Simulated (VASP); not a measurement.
Computed with vdW-DF-cx, VASP's PBE PAW potentials (set 64) (plane waves; VASP).

VASP ran on this input.

### POSCAR
```
HgS
1.0
  0.0000000000   2.9250000000   2.9250000000
  2.9250000000   0.0000000000   2.9250000000
  2.9250000000   2.9250000000   0.0000000000
Hg S
1 1
Direct
  0.0000000000   0.0000000000   0.0000000000
  0.2500000000   0.2500000000   0.2500000000
```

**INCAR**
```
SYSTEM = HgS
PREC = Accurate
ENCUT = 520
EDIFF = 1E-6
NELM = 100
ALGO = Normal
LREAL = .FALSE.
LASPH = .TRUE.
ISMEAR = 0
SIGMA = 0.05
GGA = CX
LUSE_VDW = .TRUE.
AGGAC = 0.0
LMAXMIX = 6
LWAVE = .FALSE.
LCHARG = .FALSE.
IBRION = 2
ISIF = 3
NSW = 60
EDIFFG = -0.01
```

**KPOINTS**
```
Automatic mesh
0
Gamma
7 7 7
0 0 0
```

POTCAR, in this order: Hg S (PBE.64 set). Program: vasp_std.

What VASP printed:

File OUTCAR:
```
 ion  position               nearest neighbor table
   1  0.000  0.000  0.000-   2 2.53   2 2.53   2 2.53   2 2.53
   2  0.250  0.250  0.250-   1 2.53   1 2.53   1 2.53   1 2.53
  LATTYP: Found a face centered cubic cell.
 ALAT       =     5.8500000000
 Subroutine PRICEL returns:
 Original cell was already a primitive cell.
 Subroutine GETGRP returns: Found 24 space group operations
The static configuration has the point symmetry T_d .
The dynamic configuration has the point symmetry T_d .
 Subroutine INISYM returns: Found 24 space group operations
 Subroutine IBZKPT returns following result:
 Found     20 irreducible k-points:

 Following reciprocal coordinates:
            Coordinates               Weight
  0.000000  0.000000  0.000000      1.000000
  0.142857  0.000000  0.000000      8.000000
  0.285714  0.000000  0.000000      8.000000
  0.428571  0.000000  0.000000      8.000000
  0.142857  0.142857  0.000000      6.000000
  0.285714  0.142857  0.000000     24.000000
  0.428571  0.142857  0.000000     24.000000
 -0.428571  0.142857  0.000000     24.000000
 -0.285714  0.142857  0.000000     24.000000
...
```

**OSZICAR**
```
       N       E                     dE             d eps       ncg     rms          rms(c)
DAV:   1     0.124268763575E+03    0.12427E+03   -0.89970E+03   520   0.127E+03
DAV:   2     0.415445542729E+01   -0.12011E+03   -0.11262E+03   575   0.289E+02
DAV:   3    -0.829778423845E+00   -0.49842E+01   -0.49591E+01   630   0.621E+01
DAV:   4    -0.868378237844E+00   -0.38600E-01   -0.38592E-01   580   0.562E+00
DAV:   5    -0.868958500712E+00   -0.58026E-03   -0.58026E-03   625   0.680E-01    0.110E+01
DAV:   6    -0.463287156589E+00    0.40567E+00   -0.88392E-01   775   0.150E+01    0.823E+00
DAV:   7    -0.455691036166E+00    0.75961E-02   -0.17397E-01   535   0.356E+00    0.360E+00
DAV:   8    -0.453339592759E+00    0.23514E-02   -0.21709E-02   565   0.222E+00    0.292E-01
DAV:   9    -0.453013065848E+00    0.32653E-03   -0.30384E-03   605   0.959E-01    0.941E-02
DAV:  10    -0.453018194338E+00   -0.51285E-05   -0.24262E-04   555   0.220E-01    0.599E-02
DAV:  11    -0.453022075133E+00   -0.38808E-05   -0.20397E-05   610   0.378E-02    0.613E-02
DAV:  12    -0.453024544260E+00   -0.24691E-05   -0.63954E-06   530   0.186E-02    0.439E-02
DAV:  13    -0.453040025365E+00   -0.15481E-04   -0.28441E-05   530   0.624E-02    0.689E-02
DAV:  14    -0.453038795603E+00    0.12298E-05   -0.16951E-06   421   0.109E-02    0.456E-02
DAV:  15    -0.453037402808E+00    0.13928E-05   -0.35469E-06   540   0.127E-02    0.226E-03
DAV:  16    -0.453037467601E+00   -0.64793E-07   -0.49480E-07   275   0.488E-03
   1 F= -.45303747E+00 E0= -.45292503E+00  d E =-.453037E+00
       N       E                     dE             d eps       ncg     rms          rms(c)
DAV:   1    -0.813328019452E+00   -0.36029E+00   -0.74344E+00   530   0.364E+01    0.523E+00
DAV:   2    -0.503094963866E+00    0.31023E+00   -0.71228E-01   550   0.131E+01    0.203E+00
DAV:   3    -0.466789542099E+00    0.36305E-01   -0.94299E-02   550   0.359E+00    0.190E+00
DAV:   4    -0.462522844040E+00    0.42667E-02   -0.68676E-03   535   0.749E-01    0.388E-01
DAV:   5    -0.462024190541E+00    0.49865E-03   -0.17931E-03   635   0.679E-01    0.658E-02
DAV:   6    -0.462044020919E+00   -0.19830E-04   -0.23629E-04   520   0.178E-01    0.509E-02
DAV:   7    -0.462053363138E+00   -0.93422E-05   -0.83276E-06   570   0.232E-02    0.238E-02
DAV:   8    -0.462053452225E+00   -0.89087E-07   -0.61856E-06   540   0.364E-02
   2 F= -.46205345E+00 E0= -.46194102E+00  d E =-.901598E-02
       N       E                     dE             d eps       ncg     rms          rms(c)
DAV:   1    -0.496030150882E+00   -0.33977E-01   -0.66158E-01   530   0.106E+01    0.134E+00
DAV:   2    -0.467070031702E+00    0.28960E-01   -0.69268E-02   550   0.426E+00    0.502E-01
DAV:   3    -0.464096118676E+00    0.29739E-02   -0.97273E-03   545   0.110E+00    0.474E-01
DAV:   4    -0.463896174222E+00    0.19994E-03   -0.63881E-04   540   0.303E-01    0.654E-02
DAV:   5    -0.463862801807E+00    0.33372E-04   -0.22248E-04   635   0.243E-01    0.413E-02
DAV:   6    -0.463865003162E+00   -0.22014E-05   -0.25177E-05   555   0.674E-02    0.153E-02
DAV:   7    -0.463865611756E+00   -0.60859E-06   -0.39125E-07   385   0.589E-03
   3 F= -.46386561E+00 E0= -.46375318E+00  d E =-.108281E-01
```

### OUTCAR
```
------------------------ aborting loop because EDIFF is reached ----------------------------------------
  FORCE on cell =-STRESS in cart. coord.  units (eV):
  Direction    XX          YY          ZZ          XY          YZ          ZX
  --------------------------------------------------------------------------------------
  Total        0.0133527      0.0133527      0.0133527      0.0000000      0.0000000     -0.0000000
  in kB        0.4134009      0.4134009      0.4134009      0.0000000      0.0000000     -0.0000000
  external PRESSURE =       0.4134009 kB  Pullay stress =       0.0000000 kB
  volume of cell :       51.75
      direct lattice vectors                 reciprocal lattice vectors
     0.000000000  2.957733912  2.957733912    -0.169048337  0.169048337  0.169048337
     2.957733912  0.000000000  2.957733912     0.169048337 -0.169048337  0.169048337
     2.957733912  2.957733912 -0.000000000     0.169048337  0.169048337 -0.169048337
  FREE ENERGIE OF THE ION-ELECTRON SYSTEM (eV)
  ---------------------------------------------------
  free  energy   TOTEN  =        -0.4638656118 eV

  energy  without entropy=       -0.4636407394  energy(sigma->0) =       -0.46375318

 reached required accuracy - stopping structural energy minimisation
```
(Selected blocks of OUTCAR.)

### CONTCAR
```
HgS
   1.00000000000000
     0.0000000000000000    2.9577339117903336    2.9577339117903336
     2.9577339117903336    0.0000000000000000    2.9577339117903336
     2.9577339117903336    2.9577339117903336   -0.0000000000000000
  Hg              S
     1     1
Direct
     0.0000000000000000    0.0000000000000000    0.0000000000000000
     0.2500000000000000    0.2500000000000000    0.2500000000000000
```

Energy and stress use the plane-wave basis of the starting cell.

The compound is HgS in the zinc blende structure, metacinnabar; cinnabar is the stable form. This run relaxes it. Symmetry was kept, so distortions that lower it aren't found.
